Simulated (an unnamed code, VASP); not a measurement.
## Cu: VASP beside the unnamed code

Wanted: the spread between two codes on one cell, functional and k mesh. Of the first pair: The structure shown is the start of the unnamed-code relaxation below; VASP solves that cell, so the two are compared at the walk's first step.

Program: the unnamed code. Level of theory: plane waves, with VASP 6.6.1 beside it; PBEsol. Results are calculated unless marked as measured.

## (1) Set-up

The cell holds 3 atoms: 3 Cu. Cell: a = 2.553 Å, b = 2.553 Å, c = 32.137 Å, α = 90.0°, β = 90.0°, γ = 120.0°. Vacuum lies along c. The height across the vacuum is the one that the program set for its solve, not the one typed.

## (2) the unnamed code: relaxation, PBEsol

The unnamed code runs on its default PAW (the set named soft_2) files.

The two programs are compared at the cell with which this relaxation starts, whose forces are those of its first step.

input.yaml

```yaml
crystal:
  lattice:
    - [2.55266, 0.0, 0.0]
    - [-1.27633, 2.21066, 0.0]
    - [0.0, 0.0, 17.16847]
  atoms:
    - { symbol: Cu, position: [0.0, 0.0, 0.378601] }
    - { symbol: Cu, position: [0.333333, 0.666667, 0.5] }
    - { symbol: Cu, position: [0.666667, 0.333333, 0.621399] }
  periodic: [true, true, false]
kpoints:
  mp_grid: { grid: [15, 15, 1] }
hamiltonian:
  xc: pbesol
scf:
  occupations: { method: gaussian, width: 0.1 }
output:
  forces: true
  stress: true
  eigenvalues: true
  write_density: true
  write_potential: true
  elf: true
  volumetric_format: npy
relax:
  adjacent_minimum: "off"
  f_tol: 0.005
  max_steps: 80
  cell: { stress_2d_tol: 0.02 }
```

Started as:

```
$ dft run input.yaml --threads 8 --pin off --max-ram 14336MiB --backend cpu --events-out ev --progress --plain --runs-dir out
```

Numbers of over 12 decimals in the logs are rounded to 6 here.

What it wrote:

```text
Warning: crystal.periodic: the lattice vector that does not repeat stood 0.000° off the slab's normal, 17.168 Å along it as the deck builds it. The run solves the slab on a vector along the normal, 32.137 Å long, with every atom where it was (on the deck's vector they left 13.00 Å outside them, and the widest stretch free of ions among them is 2.08 Å). A fractional position that the run reports is one of the run's ce [...]
Warning: the atoms were moved onto the symmetric positions of the space group found under crystal.symmetry.tolerance 1.0e-5 (fractional; no operation is sought that the atoms, as they stand in a round, miss by more than twice it, and no atom is moved by as much as it), and the run uses the moved positions. Before a round's move an operation carried an atom to 2.95e-6 Å from where it should land, the largest such dist [...]
[...]
Crystal: 3 atoms, lattice volume = 170.452 Å³
iter 1 solved again at ethr=2.81e-9 eV; its pass at ethr=3.10e-3 eV (dr2=1.60e-6 eV) is discarded
SCF iter   1: F=—  HF=-19765.242703 eV  |F-HF|=—  |Δ(HF+E_count)|=         —  Δρ=3.88e-5  dr2=1.58e-6  ethr=2.81e-9  ⟨swp⟩=3.2  Hψ=5001  notcnv=0
preconditioner: auto → LDOS  [insulator: Δε(μ)=0.279 eV  Ē_g=8.916 eV  σ=0.100 eV  W_gap=0.58  n_scr=22 (ndim 8)  ℏωp=16.3 eV  f_vac=0.761  D(μ)=0.51/eV (n_scr^D=6)  ε∞_Penn≈4.4  β→1.0]
SCF iter   2: F=—  HF=-19765.242711 eV  |F-HF|=—  |Δ(HF+E_count)|=   7.75e-6  Δρ=1.17e-4  dr2=1.29e-5  ethr=2.77e-9  ⟨swp⟩=3.0  Hψ=2006  notcnv=0
SCF iter   3: F=—  HF=-19765.242708 eV  |F-HF|=—  |Δ(HF+E_count)|=   2.85e-6  Δρ=1.24e-5  dr2=1.58e-7  ethr=2.77e-9  ⟨swp⟩=2.9  Hψ=2078  notcnv=0
SCF iter   4: F=—  HF=-19765.242708 eV  |F-HF|=—  |Δ(HF+E_count)|=   4.89e-8  Δρ=1.85e-6  dr2=7.64e-9  ethr=2.78e-10  ⟨swp⟩=3.5  Hψ=2169  notcnv=0
SCF iter   5: F=—  HF=-19765.242708 eV  |F-HF|=—  |Δ(HF+E_count)|=   4.90e-9  Δρ=3.27e-6  dr2=1.30e-8  ethr=1.34e-11  ⟨swp⟩=3.1  Hψ=2013  notcnv=0
SCF iter   6: F=—  HF=-19765.242708 eV  |F-HF|=—  |Δ(HF+E_count)|=   1.29e-9  Δρ=1.59e-6  dr2=2.65e-9  ethr=1.34e-11  ⟨swp⟩=2.1  Hψ=1430  notcnv=0
iter 7 did not close the SCF: its close was put off until two iterations running show no level that it waits for move by more than its bar (scf_convergence_deferred on its scf_iter line)
SCF iter   7: F=-19765.242708 eV  HF=-19765.242708 eV  |F-HF|=4.91e-10  |Δ(HF+E_count)|=  2.18e-11  Δρ=2.61e-7  dr2=6.79e-11  ethr=1.50e-12  ⟨swp⟩=13.9  Hψ=7804  notcnv=0
iter 8 did not close the SCF: its close was put off until two iterations running show no level that it waits for move by more than its bar (scf_convergence_deferred on its scf_iter line)
[...]
SCF 7 converged in 9 iterations: F = -19765.242708 eV  dr2 = 7.97e-14
relax step   7: F+E_penalty+E_count = -19765.24270830 eV  Δ(F+E_penalty+E_count) = +4.814e-6 eV  max|allowed force component| = 9.628e-6 eV/Å  Δτ_max = 0.0001 Å  P = -0.000 N/m  Ω = 170.452 Å³  energy of the carried Pulay correction = -5.703e-6 eV  fix = [c, alpha, beta]  reactions: c -0.000 N/m  (9 SCF iters, accepted)
iter 1 solved again at ethr=5.62e-6 eV; its pass at ethr=3.10e-3 eV (dr2=3.20e-3 eV) is discarded
SCF iter   1: F=—  HF=-19765.242689 eV  |F-HF|=—  |Δ(HF+E_count)|=         —  Δρ=3.11e-6  dr2=4.63e-9  ethr=5.62e-6  ⟨swp⟩=4.1  Hψ=9150  notcnv=0
eigensolver tolerance schedule: the retry pair's looser diagonalisation over-reported the residual by 691873.89 of it (diagonalisation noise at an unbounded share of the residual, at the tolerance the schedule requests for it); recorded, not acted on — ethr = c·dr2/N_el stays at c = 1.0e-1
preconditioner: auto → LDOS  [insulator: Δε(μ)=0.278 eV  Ē_g=8.915 eV  σ=0.100 eV  W_gap=0.58  n_scr=22 (ndim 8)  ℏωp=16.3 eV  f_vac=0.761  D(μ)=0.50/eV (n_scr^D=6)  ε∞_Penn≈4.4  β→1.0]
SCF iter   2: F=—  HF=-19765.242716 eV  |F-HF|=—  |Δ(HF+E_count)|=   2.69e-5  Δρ=4.13e-6  dr2=1.73e-8  ethr=8.12e-12  ⟨swp⟩=8.1  Hψ=5020  notcnv=0
SCF iter   3: F=—  HF=-19765.242716 eV  |F-HF|=—  |Δ(HF+E_count)|=  8.51e-10  Δρ=3.59e-6  dr2=1.16e-8  ethr=8.12e-12  ⟨swp⟩=2.7  Hψ=1869  notcnv=0
SCF iter   4: F=—  HF=-19765.242716 eV  |F-HF|=—  |Δ(HF+E_count)|=  5.82e-10  Δρ=1.49e-6  dr2=1.04e-9  ethr=8.12e-12  ⟨swp⟩=3.0  Hψ=1786  notcnv=0
SCF iter   5: F=—  HF=-19765.242716 eV  |F-HF|=—  |Δ(HF+E_count)|=  2.73e-10  Δρ=7.79e-7  dr2=4.43e-10  ethr=1.82e-12  ⟨swp⟩=2.0  Hψ=1349  notcnv=0
SCF iter   6: F=—  HF=-19765.242716 eV  |F-HF|=—  |Δ(HF+E_count)|=  3.78e-10  Δρ=5.42e-7  dr2=1.85e-10  ethr=1.00e-12  ⟨swp⟩=2.3  Hψ=1423  notcnv=0
SCF iter   7: F=—  HF=-19765.242716 eV  |F-HF|=—  |Δ(HF+E_count)|=  1.20e-10  Δρ=2.12e-7  dr2=3.10e-11  ethr=1.00e-12  ⟨swp⟩=1.5  Hψ=1075  notcnv=0
SCF iter   8: F=—  HF=-19765.242716 eV  |F-HF|=—  |Δ(HF+E_count)|=  5.09e-11  Δρ=7.34e-8  dr2=3.96e-12  ethr=1.00e-12  ⟨swp⟩=1.6  Hψ=1170  notcnv=0
SCF iter   9: F=-19765.242716 eV  HF=-19765.242716 eV  |F-HF|=1.49e-10  |Δ(HF+E_count)|=  4.00e-11  Δρ=2.91e-8  dr2=5.50e-13  ethr=1.00e-12  ⟨swp⟩=12.3  Hψ=6086  notcnv=0
SCF 8 converged in 9 iterations: F = -19765.242716 eV  dr2 = 5.50e-13
relax step   8: F+E_penalty+E_count = -19765.24271565 eV  Δ(F+E_penalty+E_count) = -7.344e-6 eV  max|allowed force component| = 1.021e-5 eV/Å  Δτ_max = 0.0000 Å  P = -0.000 N/m  Ω = 170.452 Å³  fix = [c, alpha, beta]  reactions: c -0.000 N/m  stress off target by 3.43e-4 N/m on what of the cell is left free  SCF on the basis re-selected at this cell (its energy is not comparable with the rows above)  (9 SCF iters)
basis re-selected at this cell: Δ(F+E_penalty+E_count) = -7.344e-6 eV, ΔP = -0.000 N/m vs the last step (what re-selecting the basis moved, of the pressure what is left beyond the Pulay correction that the steps carried, after the strain that the cell walked since its last selection, with what the two solves' SCF thresholds leave and, on support functions, any second-order correction that the steps lacked; it is no m [...]
SCF converged after 9 iterations
Free energy (F): -19765.242716 eV
Harris-Foulkes:  -19765.242716 eV  (|F-HF|=1.49e-10)
Internal energy: -19765.240191 eV  (E = F + TS)
E sigma→0 (E₀):  -19765.241453 eV
Entropy (-TS):   -0.002525 eV (-0.842 meV/atom)
Fermi energy:    -4.930021 eV
--- Per-component energies (eV) ---
  E_band       = -2310.383019
  E_kinetic    = 901.578251
  E_local      = -348043.917422  (includes V_loc(G=0)·N_el)
  E_nonlocal   = 1176.629024
  E_hartree    = 172675.857279
  E_xc         = -266.349741
  E_vxc        = -345.173335  (∫ρ·V_xc dr)
  E_paw        = -4880.603975  (= ΣΔE_a)
  E_vpaw       = -1351.214825  (= ΣTr[D̂ρ^β])
  E_aug_tail   = 0.000823  (compensation charges beyond the density's cutoff)
  E_ewald      = 158670.946964
  E_core_change = 0.618607  (= ΣΔE_core)
  E_smearing   = -0.002525  (= −TS)
  E_closure    = 0.000000  (closes the sum)
  Σ components = -19765.242716   (vs F -19765.242716, Δ=0.00e0)
--- Forces (eV/Å), atoms counted from 1 ---
  atom   1  Cu     0.00000000     0.00000000     0.00001021
  atom   2  Cu     0.00000000    -0.00000000     0.00000000
  atom   3  Cu    -0.00000000     0.00000000    -0.00001021
  max |Σ_I F_I| component: 1.68e-29 eV/Å
--- 2D stress c σ (N/m, compression-positive) ---
       -0.000343      -0.000000      -0.000000
       -0.000000      -0.000343      -0.000000
       -0.000000      -0.000000      -0.000000
  P = ½ c Tr σ = -0.0003 N/m
--- Band table (eV; the first three rows and the last of 27) ---
  k-point 0: bands = ["-117.3690", "-117.1049", "-117.1048", "-74.9026", "-74.8299", "-74.8299", "-74.5976", "-74.5976", "-74.5974", "-74.5974", "-74.5683", "-74.5608", "-14.2183", "-12.1708", "-10.6316", "-8.2424", "-8.1354", "-8.0990", "-8.0990", "-7.8813", "-7.8813", "-7.7764", "-7.7764", "-7.1345", "-7.1345", "-6.7986", "-6.7986", "-6.6530", "-6.5695", "-6.5695", "-5.3279", "-0.5100 (-0.5138°)", "-0.1631 (-0.1888°)", "0.5949", "0.8800"]
  k-point 1: bands = ["-117.3684", "-117.1043", "-117.1041", "-74.9017", "-74.8353", "-74.8313", "-74.6027", "-74.6026", "-74.5989", "-74.5987", "-74.5676", "-74.5604", "-14.0666", "-12.0279", "-10.5125", "-8.2465", "-8.2341", "-8.1141", "-8.0423", "-7.8810", "-7.8371", "-7.8064", "-7.7189", "-7.1782", "-7.1535", "-7.0559", "-6.8019", "-6.7955", "-6.5691", "-6.2826", "-4.9162", "-0.3828 (-0.3863°)", "-0.0152 (-0.0412°)", "0.7306", "1.0264"]
  k-point 2: bands = ["-117.3666", "-117.1025", "-117.1024", "-74.8994", "-74.8504", "-74.8350", "-74.6174", "-74.6171", "-74.6026", "-74.6023", "-74.5655", "-74.5594", "-13.6202", "-11.6165", "-10.1804", "-8.4306", "-8.2764", "-8.2094", "-7.9340", "-7.8817", "-7.8475", "-7.7244", "-7.5534", "-7.4054", "-7.2354", "-7.1846", "-6.9483", "-6.8160", "-6.5677", "-5.7806", "-4.0571", "-0.0018 (-0.0044°)", "0.4281 (0.4011°)", "1.1392", "1.4651"]
  k-point 26: bands = ["-117.3523", "-117.0884", "-117.0884", "-74.9161", "-74.9161", "-74.8820", "-74.6823", "-74.6817", "-74.6817", "-74.6785", "-74.5506", "-74.5506", "-9.1330", "-9.1062", "-9.1062", "-8.8850", "-8.8850", "-8.2594", "-7.9467", "-7.9467", "-7.8953", "-7.8548", "-7.2396", "-7.2396", "-6.7105", "-6.7105", "-6.6613", "-0.9182", "-0.9182", "-0.4176", "0.1297", "1.6011", "1.6011", "3.7582", "3.7582"]
  ° read free of the cell's end (the report's vacuum.weakly_bound_levels)
--- Relaxed structure (6 steps of the walk, 6 accepted, 2 SCFs on fresh bases) ---
  F+E_penalty+E_count = -19765.24271565 eV   max|allowed force component| = 1.021e-5 eV/Å   (the final SCF, on the basis selected at the relaxed cell)
  cell:  # Å, volume = 170.4515 Å³
    - [2.474759, 0.0, 0]
    - [-1.237379, 2.143204, 0]
    - [0, 0, 32.13694035812]
  atoms:
    - { symbol: Cu, position: [1.3813687919989631e-18, 0, 0.203115] }
    - { symbol: Cu, position: [0.333333, 0.666667, 0.267114] }
    - { symbol: Cu, position: [0.666667, 0.333333, 0.331113] }
```

It took 15 s on 8 threads of Arm Neoverse V2, shared host; peak memory 0.69 GiB.

## (3) VASP: single point, PBEsol, start cell, pair 1

The same cell, functional, mesh and smearing now go to VASP, with its own data sets.

Lines of VASP's logs that name or quote its potential files are left out.

INCAR

```
SYSTEM = Cu
PREC = Accurate
ENCUT = 520
EDIFF = 1E-06
NELM = 120
ISMEAR = 0
SIGMA = 0.1
LREAL = .FALSE.
ALGO = Normal
GGA = PS
NBANDS = 22
LASPH = .TRUE.
LORBIT = 11
LWAVE = .FALSE.
LCHARG = .FALSE.
ISIF = 2
LDIPOL = .TRUE.
IDIPOL = 3
DIPOL = 0.5 0.5 0.267
LVHAR = .TRUE.
GGA_COMPAT = .FALSE.
NELMDL = -8
KPAR = 2
```

POSCAR

```
Cu
1.0
    2.5526550000      0.0000000000      0.0000000000
   -1.2763280000      2.2106640000      0.0000000000
    0.0000000000      0.0000000000     32.1369400000
Cu
3
Direct
    0.0000000000      0.0000000000      0.2022594559
    0.3333334639      0.6666666667      0.2671142617
    0.6666669278      0.3333333333      0.3319690674
```

KPOINTS

```
Automatic mesh
0
Gamma
15 15 1
0 0 0
```

Potentials, in the order of the species: Cu (PBE family, release 64).

Started as:

```
$ mpirun -np 2 vasp_std
```

What it wrote:

```text
[banner, memory and clock lines left out]
running    2 mpi-ranks, on    1 nodes
 distrk:  each k-point on    1 cores,    2 groups
 distr:  one band on    1 cores,    1 groups

 POSCAR found type information on POSCAR Cu
 POSCAR found :  1 types and       3 ions
|                                                                             |
|               ----> ADVICE to this user running VASP <----                  |
|                                                                             |
|     You enforced a specific xc type in the INCAR file but a different       |
|     [... a line on the potential file left out ...]
|     I HOPE YOU KNOW WHAT YOU ARE DOING!                                     |
|                                                                             |

 LDA part: xc-table for (Slater+PW92), standard interpolation
 POSCAR, INCAR and KPOINTS ok, starting setup
 FFT: planning ... GRIDC
 FFT: planning ... GRID_SOFT
 FFT: planning ... GRID
 WAVECAR not read
 entering main loop
       N       E                     dE             d eps       ncg     rms          rms(c)
DAV:   1     0.252091482477E+03    0.25209E+03   -0.13035E+04  1188   0.144E+03
DAV:   2    -0.232278808443E+01   -0.25441E+03   -0.24337E+03  1200   0.325E+02
DAV:   3    -0.141564510816E+02   -0.11834E+02   -0.11307E+02  1400   0.111E+02
DAV:   4    -0.146228797518E+02   -0.46643E+00   -0.44899E+00  1398   0.240E+01
DAV:   5    -0.146349627088E+02   -0.12083E-01   -0.12082E-01  1566   0.326E+00
DAV:   6    -0.146353851573E+02   -0.42245E-03   -0.42245E-03  1596   0.533E-01
DAV:   7    -0.146354024113E+02   -0.17254E-04   -0.17254E-04  1676   0.910E-02
DAV:   8    -0.146354031923E+02   -0.78107E-06   -0.78090E-06  1214   0.157E-02    0.140E+01
DAV:   9    -0.134437836729E+02    0.11916E+01   -0.34388E+01  1376   0.131E+02    0.839E+00
DAV:  10    -0.118160086206E+02    0.16278E+01   -0.69385E+00  1428   0.598E+01    0.809E-01
DAV:  11    -0.118160058911E+02    0.27295E-05   -0.47493E-01  1482   0.216E+01    0.111E+00
DAV:  12    -0.118035938797E+02    0.12412E-01   -0.11430E-01  1492   0.165E+01    0.893E-01
DAV:  13    -0.117909578538E+02    0.12636E-01   -0.45600E-02  1420   0.531E+00    0.103E-01
DAV:  14    -0.117907976067E+02    0.16025E-03   -0.39010E-03  1718   0.111E+00    0.661E-02
DAV:  15    -0.117905686107E+02    0.22900E-03   -0.96490E-04  1446   0.713E-01    0.252E-02
DAV:  16    -0.117905942862E+02   -0.25676E-04   -0.27271E-04  1358   0.435E-01    0.349E-02
DAV:  17    -0.117906314721E+02   -0.37186E-04   -0.23290E-04  1628   0.338E-01    0.167E-02
DAV:  18    -0.117906795775E+02   -0.48105E-04   -0.16150E-05  1542   0.852E-02    0.128E-02
DAV:  19    -0.117907710355E+02   -0.91458E-04   -0.35844E-05  1316   0.113E-01    0.102E-02
DAV:  20    -0.117908092216E+02   -0.38186E-04   -0.80265E-06  1390   0.546E-02    0.150E-03
DAV:  21    -0.117908250803E+02   -0.15859E-04   -0.11744E-06   872   0.297E-02    0.125E-03
DAV:  22    -0.117908347291E+02   -0.96489E-05   -0.45926E-07   822   0.150E-02    0.101E-03
DAV:  23    -0.117908357120E+02   -0.98291E-06   -0.13459E-07   870   0.733E-03
   1 F= -.11790836E+02 E0= -.11789475E+02  d E =-.272112E-02
```

Parts of OUTCAR (step 3):

```text
ion  position               nearest neighbor table
   1  0.000  0.000  0.202-   2 2.55   2 2.55   2 2.55
   2  0.333  0.667  0.267-   3 2.55   1 2.55   3 2.55   1 2.55   3 2.55   1 2.55
   3  0.667  0.333  0.332-   2 2.55   2 2.55   2 2.55

  LATTYP: Found a hexagonal cell.
 ALAT       =     2.5526550000
 C/A-ratio  =    12.5896135592

 Subroutine GETGRP returns: Found 12 space group operations
 (whereof  6 operations were pure point group operations)

The static configuration has the point symmetry C_3v.
 The point group associated with its full space group is D_3d.

 Found     27 irreducible k-points:

   k-points           NKPTS =     27   k-points in BZ     NKDIM =     27   number of bands    NBANDS=     22

   dimension x,y,z NGX =    20 NGY =   20 NGZ =  240
   dimension x,y,z NGXF=    40 NGYF=   40 NGZF=  480

   ENCUT  =  520.0 eV  38.22 Ry    6.18 a.u.   4.75  4.75 59.75*2*pi/ulx,y,z

   NELECT =      33.0000    total number of electrons

 k-points in reciprocal lattice and weights: Automatic mesh
   0.00000000  0.00000000  0.00000000       0.004
   0.06666667  0.00000000  0.00000000       0.027
   0.13333333  0.00000000  0.00000000       0.027
   0.20000000 -0.00000000  0.00000000       0.027
   0.26666667  0.00000000  0.00000000       0.027
   0.33333333  0.00000000  0.00000000       0.027
   0.40000000 -0.00000000  0.00000000       0.027
   0.46666667  0.00000000  0.00000000       0.027
   0.06666667  0.06666667  0.00000000       0.027
[...]
0.33333333  0.26666667  0.00000000       0.053
   0.33333333  0.33333333  0.00000000       0.009

 dipolmoment           0.000000      0.000000     -0.000001 electrons x Angstroem

 average (electrostatic) potential at core
       1 -73.1730       2 -73.4138       3 -73.1730

 E-fermi :  -2.3465

 k-point     1 :       0.0000    0.0000    0.0000
  band No.  band energies     occupation
    ...
     15      -4.2498      2.00000
     16      -4.0298      2.00000
     17      -4.0298      2.00000
     18      -3.9640      2.00000
     19      -2.5384      1.99334
     20       1.9343      0.00000
     21       2.2501      0.00000
     22       2.4769      0.00000

 k-point     2 :       0.0667    0.0000    0.0000
  band No.  band energies     occupation
    ...
     14      -4.4415      2.00000
     15      -4.2515      2.00000
     16      -4.1977      2.00000
     17      -4.0290      2.00000
     18      -3.6742      2.00000
     19      -2.1971      0.03457
     20       2.0556      0.00000
     21       2.3886      0.00000
     22       2.6110      0.00000

 k-point     3 :       0.1333    0.0000    0.0000
  band No.  band energies     occupation
    ...
     14      -4.5812      2.00000
     15      -4.3385      2.00000
     16      -4.2610      2.00000
     17      -4.0265      2.00000
     18      -3.2115      2.00000
     19      -1.4261      0.00000
     20       2.4190      0.00000
     21       2.8039      0.00000
     22       3.0137      0.00000

  Total       -2.4802382     -2.4802380     -1.2216900      0.0000006      0.0000000     -0.0000000
  in kB      -21.9121299    -21.9121284    -10.7932492      0.0000050      0.0000000     -0.0000000
  external PRESSURE =     -18.2058358 kB  Pullay stress =       0.0000000 kB

  energy-cutoff  :      520.00
  volume of cell :      181.35
      direct lattice vectors                 reciprocal lattice vectors
     2.552655000  0.000000000  0.000000000     0.391748983  0.226176477  0.000000000
    -1.276328000  2.210664000  0.000000000     0.000000000  0.452352777  0.000000000
     0.000000000  0.000000000 32.136940000     0.000000000  0.000000000  0.031116839

 POSITION                                       TOTAL-FORCE (eV/Angst)
 -----------------------------------------------------------------------------------
      0.00000      0.00000      6.50000        -0.000000      0.000000      0.287581
     -0.00000      1.47378      8.58424         0.000000     -0.000000      0.000000
      1.27633      0.73689     10.66847        -0.000000     -0.000000     -0.287581
 -----------------------------------------------------------------------------------
    total drift:                               -0.000121      0.000000      0.000228

  FREE ENERGIE OF THE ION-ELECTRON SYSTEM (eV)
  ---------------------------------------------------
  free  energy   TOTEN  =       -11.7908357120 eV

  energy  without entropy=      -11.7881145949  energy(sigma->0) =      -11.78947515

 vacuum level on the upper side and lower side of the slab         2.435         2.435

 total charge
# of ion       s       p       d       tot
------------------------------------------
    1        0.454   0.297   9.181   9.931
    2        0.446   0.375   9.181  10.002
    3        0.454   0.297   9.181   9.931
--------------------------------------------------
tot          1.354   0.968  27.542  29.864

[... 3 further parts left out ...]
```

The run ends at a pressure of -1.82 GPa, with forces up to 0.29 eV/Å.

## (4) Side by side

Known differences besides the potentials themselves: the unnamed code cuts the interaction across the vacuum, VASP repeats the sheet with a dipole correction (LDIPOL); the data sets hold 57 valence electrons in the unnamed code (on its default PAW (the set named soft_2) files) and 33 in VASP; the unnamed code makes its cores anew for this functional, VASP keeps those of its PBE data sets; the unnamed code takes its cutoff from its data sets, VASP runs at 520 eV. Total energies have different zeros and are not compared.

Forces (eV/Å; atoms numbered as in POSCAR):

```tsv
atom	unnamed code x, y, z	VASP x, y, z
Cu1	0.000, 0.000, 0.312	0.000, 0.000, 0.288
Cu2	0.000, 0.000, 0.000	0.000, 0.000, 0.000
Cu3	0.000, 0.000, -0.312	0.000, 0.000, -0.288
```

The forces differ by 12 meV/Å r.m.s., which is 8.6 % of the r.m.s. force of 0.136 eV/Å (both taken over all components). Where the cell holds vacuum, a pressure given here is an average over it and none of the material.

## (5) the unnamed code: relaxation, PBEsol

This run makes the geometry at which the two programs are then compared.

The structure compared here is the end of the unnamed-code relaxation.

This is the run of step 2 again, met here at its other cell.

(Part 1 of 2 ends here.)

[Lines on the potential files, build, host, timing and source positions are cut from VASP's logs without a mark.]

[Logs are printed without paths, hosts, clocks, repeated set-up lines and the standing remarks that a program may print on its own settings, such as how far it seeks lower states.]

[Hosts, paths, dates, database ids (printed as entryN), source tags and the programs' standing remarks are cut or masked in the printed files.]

[VASP runs that did not converge can be left out without a line of their own.]
